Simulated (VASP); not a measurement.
A convergence study with VASP on Be (hcp): one setting is varied, all else stays as given below, so the limit is that of these other settings.

```
CELL_PARAMETERS angstrom
      1.14500    -1.98320     0.00000
      1.14500     1.98320     0.00000
      0.00000     0.00000     3.58000
ATOMIC_POSITIONS crystal
  Be 0.33333 0.66667 0.25000
  Be 0.66667 0.33333 0.75000
```

Level of theory: PBE GGA, VASP's PBE PAW potentials (set 64) (plane waves; VASP). The tightest run used: 550 eV cut-off, 28×28×15 Γ-centred mesh, tetrahedra with Blöchl corrections, potentials Be.

The reference is 28×28×15 mesh, which took about 40 core-seconds. Costs are core time on shared hosts, one run each; read them as rough ratios.

Of the settings 3×3×2 mesh; 4×4×2 mesh; 5×5×3 mesh; 6×6×3 mesh; 7×7×4 mesh; 8×8×4 mesh; 10×10×6 mesh; 11×11×6 mesh; 12×12×7 mesh; 13×13×7 mesh; 14×14×8 mesh; 15×15×8 mesh; 16×16×9 mesh; 17×17×9 mesh; 18×18×10 mesh; 19×19×10 mesh; 20×20×11 mesh; 21×21×12 mesh; 23×23×13 mesh; 24×24×13 mesh; 25×25×14 mesh; 26×26×14 mesh; 27×27×15 mesh; 28×28×15 mesh, which is the lowest that keeps the difference from the reference in E (eV/atom) within 0.01 from there on, and what does it cost?

12×12×7 mesh; its cost over the reference is about 1/8.
```csv
setting,difference in E (eV/atom),cost over the reference
3×3×2 mesh,0.5480,about 1/20
4×4×2 mesh,0.2272,about 1/20
5×5×3 mesh,0.0125,about 1/10
6×6×3 mesh,0.0678,about 1/10
7×7×4 mesh,0.0524,about 1/20
8×8×4 mesh,0.0227,about 1/10
10×10×6 mesh,0.0119,about 1/9
11×11×6 mesh,0.0104,about 1/10
12×12×7 mesh,0.0014,about 1/8
13×13×7 mesh,0.0020,about 1/8
14×14×8 mesh,0.0056,about 1/5
15×15×8 mesh,0.0004,about 1/5
16×16×9 mesh,0.0005,about 1/4
17×17×9 mesh,0.0017,about 1/4
18×18×10 mesh,0.0003,about 1/2
19×19×10 mesh,0.0007,about 1/3
20×20×11 mesh,0.0001,within a factor of 2
21×21×12 mesh,0.0010,within a factor of 2
23×23×13 mesh,0.0006,within a factor of 2
24×24×13 mesh,0.0001,within a factor of 2
25×25×14 mesh,0.0003,within a factor of 2
26×26×14 mesh,0.0007,within a factor of 2
27×27×15 mesh,0.0003,within a factor of 2
28×28×15 mesh,0.0000,reference
```

Left out are rungs that failed or repeat a setting and relaxations that didn't move; long series are thinned to 24 rows.

The compound is Be in the hcp structure. The cell was not relaxed at this level.
